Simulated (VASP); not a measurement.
# NaLiCl2 (R-3m) in VASP: vibrations by perturbation theory with LDA

Aim: the vibrations by perturbation theory of NaLiCl2 with LDA.

Everything below comes from runs of VASP 6.6.1. Logs are shortened: lines on timing, memory, paths and dates and some standing lists are left out, and cuts for length are marked.

### Step 1. The cell of the first run

The structure is trigonal, space group R-3m (No. 166). The conventional cell has a = 3.675 Å, b = 3.675 Å, c = 18.265 Å, α = 90.00°, β = 90.00°, γ = 120.00°. Li (site symmetry -3m) has 6 Cl at 2.53 Å within 3.3 Å. Na (site symmetry -3m) has 6 Cl at 2.69 Å and 6 Na at 3.67 Å and 6 Li at 3.71 Å within 3.8 Å. Cl (site symmetry 3m) has 3 Li at 2.53 Å and 3 Na at 2.69 Å within 3.3 Å.

### Step 2. Vibrations by perturbation theory, LDA

Contents of INCAR:

```
SYSTEM = NaLiCl2
ALGO = Normal ; EDIFF = 1E-8
ENCUT = 520 ; GGA = CA
IBRION = 8 ; ISIF = 2
ISMEAR = 0 ; LASPH = .TRUE.
LCHARG = .FALSE. ; LEPSILON = .TRUE.
LREAL = .FALSE. ; LWAVE = .FALSE.
NBANDS = 20 ; NELM = 80
NSW = 1 ; PREC = Accurate
SIGMA = 0.01
```

Contents of KPOINTS:

```
k-points
0
G
  6 6 6
  0 0 0
```

Contents of POSCAR:

```
NaLiCl2
1.0
    1.8373713185      1.0608068252      6.0883563980
   -1.8373713185      1.0608068252      6.0883563980
    0.0000000000     -2.1216136508      6.0883563979
Li Na Cl
1 1 2
Direct
    0.0000000000      0.0000000000      0.0000000000
    0.5000000000      0.5000000000      0.5000000000
    0.2576371018      0.2576371018      0.2576371018
    0.7423628982      0.7423628982      0.7423628982
```

Potentials or basis: VASP PAW LDA potentials, release 64 (Li_sv, Na_pv, Cl).

Started as:

```
> cat potpaw_LDA.64/Li_sv/POTCAR potpaw_LDA.64/Na_pv/POTCAR potpaw_LDA.64/Cl/POTCAR > POTCAR
> mpirun -np 1 vasp_std > vasp.out
```

OUTCAR:

```text
SYSTEM = NaLiCl2
   EDIFF = 1E-8
   ENCUT = 520
   GGA = CA
   IBRION = 8
   ISIF = 2
   ISMEAR = 0
   LASPH = .TRUE.
   LEPSILON = .TRUE.
   LREAL = .FALSE.
   NELM = 80
   NSW = 1
   PREC = Accurate

 ion  position               nearest neighbor table
   1  0.000  0.000  0.000-   4 2.53   3 2.53   4 2.53   4 2.53   3 2.53   3 2.53
   2  0.500  0.500  0.500-   3 2.69   4 2.69   3 2.69   3 2.69   4 2.69   4 2.69
   3  0.258  0.258  0.258-   1 2.53   1 2.53   1 2.53   2 2.69   2 2.69   2 2.69
   4  0.742  0.742  0.742-   1 2.53   1 2.53   1 2.53   2 2.69   2 2.69   2 2.69

  LATTYP: Found a trigonal (rhomboedric) cell.
 ALAT       =     6.4474280230
 COS(alpha) =     0.8375757552

  Lattice vectors:

 A1 = (   1.8373713185,   1.0608068252,   6.0883563980)
 A2 = (  -1.8373713185,   1.0608068252,   6.0883563980)
 A3 = (   0.0000000000,  -2.1216136508,   6.0883563979)

Analysis of symmetry for initial positions (statically):
=====================================================================
 Subroutine PRICEL returns:
 Original cell was already a primitive cell.

 Routine SETGRP: Setting up the symmetry group for a
 trigonal (rhombohedral) supercell.

 Subroutine GETGRP returns: Found 12 space group operations
 (whereof 12 operations were pure point group operations)
 out of a pool of 12 trial point group operations.

The static configuration has the point symmetry D_3d.

Analysis of symmetry for dynamics (positions and initial velocities):
=====================================================================
 Subroutine PRICEL returns:
 Original cell was already a primitive cell.

 Routine SETGRP: Setting up the symmetry group for a
 trigonal (rhombohedral) supercell.

 Subroutine GETGRP returns: Found 12 space group operations
 (whereof 12 operations were pure point group operations)
 out of a pool of 12 trial point group operations.

The dynamic configuration has the point symmetry D_3d.

 Subroutine INISYM returns: Found 12 space group operations
 (whereof 12 operations are pure point group operations),
 and found     1 'primitive' translations

----------------------------------------------------------------------------------------

                                     Primitive cell

  volume of cell :      71.2007

  direct lattice vectors                    reciprocal lattice vectors
     1.837371319  1.060806825  6.088356398     0.272127901  0.157113117  0.054749314
    -1.837371319  1.060806825  6.088356398    -0.272127901  0.157113117  0.054749314
     0.000000000 -2.121613651  6.088356398     0.000000000 -0.314226234  0.054749314

  length of vectors
     6.447428023  6.447428023  6.447428023     0.318960206  0.318960206  0.318960206

  position of ions in fractional coordinates (direct lattice)
     0.000000000  0.000000000  0.000000000
     0.500000000  0.500000000  0.500000000
     0.257637102  0.257637102  0.257637102
     0.742362898  0.742362898  0.742362898

[... 745 lines left out ...]
    -0.00003 -0.00000 -0.00000
     0.00000 -0.00003 -0.00000
    -0.00000 -0.00000  0.00017

[... ionic steps 4 to 9 ...]

--------------------------------------- Ionic step       10  -------------------------------------------

------------------------ aborting loop because EDIFF is reached ----------------------------------------

[... ionic steps 11 to 11 ...]

--------------------------------------- Ionic step       12  -------------------------------------------

 Free energy of the ion-electron system (eV)
  ---------------------------------------------------
  ---------------------------------------------------
  free energy    TOTEN  =        -0.21560858 eV

  energy without entropy =       -0.21560858

------------------------ aborting loop because EDIFF is reached ----------------------------------------

 INTERNAL STRAIN TENSOR  FOR ION    3  DIRECTION 3   (eV/Angst):
 -----------------------------------------------------------------------------
    -0.59533 -0.00000 -0.00000
     0.00000 -0.59533 -0.00000
     0.00000 -0.00000 -0.02795

 MACROSCOPIC STATIC DIELECTRIC TENSOR (including local field effects in DFT)
 ------------------------------------------------------
           2.905041     0.000000     0.000000
           0.000000     2.905041     0.000000
           0.000000     0.000000     2.890596
 ------------------------------------------------------

 PIEZOELECTRIC TENSOR (including local field effects)  for field in x, y, z        (e  Angst)
          XX          YY          ZZ          XY          YZ          ZX
  --------------------------------------------------------------------------------
  x     0.00000     0.00000     0.00000     0.00000     0.00000     0.00000
  y     0.00000     0.00000     0.00000     0.00000     0.00000     0.00000
  z     0.00000     0.00000     0.00000     0.00000     0.00000     0.00000

 PIEZOELECTRIC TENSOR (including local field effects)  for field in x, y, z        (C/m^2)
          XX          YY          ZZ          XY          YZ          ZX
  --------------------------------------------------------------------------------
  x     0.00000     0.00000     0.00000     0.00000     0.00000     0.00000
  y     0.00000     0.00000     0.00000     0.00000     0.00000     0.00000
  z     0.00000     0.00000     0.00000     0.00000     0.00000     0.00000

 BORN EFFECTIVE CHARGES (including local field effects) (in |e|, cummulative output)
 ---------------------------------------------------------------------------------
 ion    1
    1     1.20161     0.00000     0.00000
    2     0.00000     1.20161     0.00000
    3     0.00000     0.00000     1.04236
 ion    2
    1     1.03640     0.00000     0.00000
    2     0.00000     1.03640     0.00000
    3     0.00000     0.00000     1.16888
 ion    3
    1    -1.11901     0.00000     0.00000
    2     0.00000    -1.11901    -0.00000
    3     0.00000    -0.00000    -1.10562
 ion    4
    1    -1.11901     0.00000     0.00000
    2     0.00000    -1.11901    -0.00000
    3     0.00000    -0.00000    -1.10562

 INTERNAL STRAIN TENSOR FOR ION    4 for displacements in x,y,z  (eV/Angst):
          X           Y           Z          XY          YZ          ZX
  --------------------------------------------------------------------------------
  x     0.00000     0.00000     0.00000     1.18917     0.00000     0.57288
  y     1.18917    -1.18917     0.00000     0.00000     0.48465     0.00000
  z     0.59533     0.59533     0.02795     0.00000     0.00000     0.00000

 SECOND DERIVATIVES (NOT SYMMETRIZED)
 ------------------------------------
               1X          1Y          1Z          2X          2Y          2Z          3X          3Y          3Z          4X          4Y          4Z
  1X    -0.957194    0.000000   -0.000000    0.123296    0.000000    0.000000    0.416949    0.000000    0.000000    0.416949    0.000000    0.000000
  1Y     0.000000   -0.957194    0.000000    0.000000    0.123296   -0.000000    0.000000    0.416949    0.000000    0.000000    0.416949    0.000000
  1Z     0.000000    0.000000   -2.521596    0.000000   -0.000000    1.474570    0.000000    0.000000    0.523513    0.000000    0.000000    0.523513
  2X     0.073825   -0.000000    0.000000   -2.134663    0.000000    0.000000    1.030419    0.000000    0.000000    1.030419    0.000000    0.000000
  2Y     0.000000    0.073825   -0.000000    0.000000   -2.134663    0.000000    0.000000    1.030419    0.000000    0.000000    1.030419    0.000000
  2Z     0.000000   -0.000000    1.438295    0.000000    0.000000   -3.688930    0.000000    0.000000    1.125318    0.000000    0.000000    1.125318
  3X     0.434997    0.000000    0.000000    1.031850   -0.000000    0.000000   -1.807988   -0.000000   -0.000000    0.341141    0.000000    0.000000
  3Y    -0.000000    0.434997    0.000000    0.000000    1.031850    0.000000   -0.000000   -1.807988    0.000000    0.000000    0.341141   -0.000000
  3Z     0.000000    0.000000    0.529005    0.000000    0.000000    1.128189    0.000000    0.000000   -3.494934    0.000000   -0.000000    1.837740
  4X     0.434997    0.000000    0.000000    1.031850   -0.000000    0.000000    0.341141    0.000000    0.000000   -1.807988   -0.000000   -0.000000
  4Y    -0.000000    0.434997    0.000000    0.000000    1.031850    0.000000    0.000000    0.341141   -0.000000   -0.000000   -1.807988    0.000000
  4Z     0.000000    0.000000    0.529005    0.000000    0.000000    1.128189    0.000000   -0.000000    1.837740    0.000000    0.000000   -3.494934

 Eigenvectors and eigenvalues of the dynamical matrix
 ----------------------------------------------------

   1 f  =   10.048599 THz    63.137211 2PiTHz  335.185189 cm-1    41.557648 meV
             X         Y         Z           dx          dy          dz
      0.000000  0.000000  0.000000     0.000000    0.000000   -0.913732
      0.000000 -0.000000  9.132535     0.000000   -0.000000    0.402380
      0.000000 -0.000000  4.705759     0.000000   -0.000000    0.039905
      0.000000 -0.000000 13.559310    -0.000000   -0.000000    0.039905
[... 71 lines left out ...]
  12 f/i=    0.029142 THz     0.183103 2PiTHz    0.972064 cm-1     0.120520 meV
             X         Y         Z           dx          dy          dz
      0.000000  0.000000  0.000000    -0.261367    0.006101   -0.000000
      0.000000 -0.000000  9.132535    -0.481770    0.011246   -0.000000
      0.000000 -0.000000  4.705759    -0.591202    0.013801   -0.000000
      0.000000 -0.000000 13.559310    -0.591202    0.013801   -0.000000

--------------------------------------------------------------------------------------------------------

 MACROSCOPIC STATIC DIELECTRIC TENSOR IONIC CONTRIBUTION
 ------------------------------------------------------
           5.430905    -0.000000     0.000000
          -0.000000     5.430905     0.000000
           0.000000     0.000000     3.888174
 ------------------------------------------------------

 ELASTIC MODULI CONTR FROM IONIC RELAXATION (kBar)
 Direction    XX          YY          ZZ          XY          YZ          ZX
 --------------------------------------------------------------------------------
 XX         -32.6041     26.6220     -0.1404      0.0000    -12.0689      0.0000
 YY          26.6220    -32.6041     -0.1404     -0.0000     12.0689     -0.0000
 ZZ          -0.1404     -0.1404     -0.0066      0.0000     -0.0000      0.0000
 XY           0.0000     -0.0000      0.0000    -29.6131      0.0000    -14.2660
 YZ         -12.0689     12.0689     -0.0000      0.0000     -4.9187      0.0000
 ZX           0.0000     -0.0000      0.0000    -14.2660      0.0000     -6.8726
 --------------------------------------------------------------------------------

 PIEZOELECTRIC TENSOR IONIC CONTR  for field in x, y, z        (C/m^2)
          XX          YY          ZZ          XY          YZ          ZX
  --------------------------------------------------------------------------------
  x     0.00000    -0.00000     0.00000     0.00000     0.00000     0.00000
  y    -0.00000     0.00000     0.00000     0.00000    -0.00000     0.00000
  z    -0.00000     0.00000    -0.00000    -0.00000    -0.00000    -0.00000
```

Wall time 51 min (1 thread of Intel Xeon Platinum 8375C at 2.90GHz (Ice Lake), shared host); peak memory 0.69 GiB.

What came out:

- Electronic dielectric tensor (diagonal): 2.91, 2.91, 2.89
- Born charges (mean of the diagonal): Li +1.15; Na +1.08; Cl -1.11 e
- Highest phonon frequency at Γ, LO-TO splitting left out: 335 cm⁻¹

Phonon frequencies in cm⁻¹ (negative: imaginary):
```tsv
q point	frequencies
(0.000, 0.000, 0.000)	-1 -1 -1 128 128 179 179 202 204 204 204 335
```

Electronic dielectric tensor:
```
2.91 0.00 0.00
0.00 2.91 0.00
0.00 0.00 2.89
```

Born effective charge tensors (e):
atom 1, Li
```
1.20 0.00 0.00
0.00 1.20 0.00
0.00 0.00 1.04
```
atom 2, Na
```
1.04 0.00 0.00
0.00 1.04 0.00
0.00 0.00 1.17
```
atom 3, Cl
```
-1.12  0.00  0.00
 0.00 -1.12  0.00
 0.00  0.00 -1.11
```
atom 4, Cl
```
-1.12  0.00  0.00
 0.00 -1.12  0.00
 0.00  0.00 -1.11
```
